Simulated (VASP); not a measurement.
Given:

```
CELL_PARAMETERS angstrom
      0.00000     2.46769     2.46769
      2.46769     0.00000     2.46769
      2.46769     2.46769     0.00000
ATOMIC_POSITIONS crystal
  Eu 0.00000 0.00000 0.00000
  O  0.50000 0.50000 0.50000
```

Method: r2SCAN meta-GGA, VASP's PBE PAW potentials (set 64) (plane waves; VASP 6.6.1). Run with 520 eV cut-off, 10×10×10 Γ-centred mesh, tetrahedra with Blöchl corrections, potentials Eu_2 O.

The 4f electrons are frozen in the core of the lanthanide potential, so 4f levels, which can set the real gap, and their magnetism are missing.

Task: Give the energies of bands 5 to 10 at the high-symmetry points, in eV from the valence-band maximum.

Result: 
| band | Γ | X | U | L | W |
|---|---|---|---|---|---|
| 5 | -0.08 | -0.08 | -1.10 | -2.60 | -1.52 |
| 6 | -0.08 | 0.00 | -0.75 | -1.64 | -0.26 |
| 7 | -0.08 | 0.00 | -0.23 | -1.64 | -0.26 |
| 8 | 5.39 | 3.13 | 5.03 | 7.35 | 6.56 |
| 9 | 6.58 | 9.23 | 9.01 | 9.95 | 6.56 |
| 10 | 6.58 | 11.60 | 10.32 | 9.95 | 10.08 |

The gap is direct, 3.13 eV, from the valence maximum at X to the conduction minimum at X.

The compound is EuO in the rock salt structure. It was relaxed first, which changed the volume by -11 %.
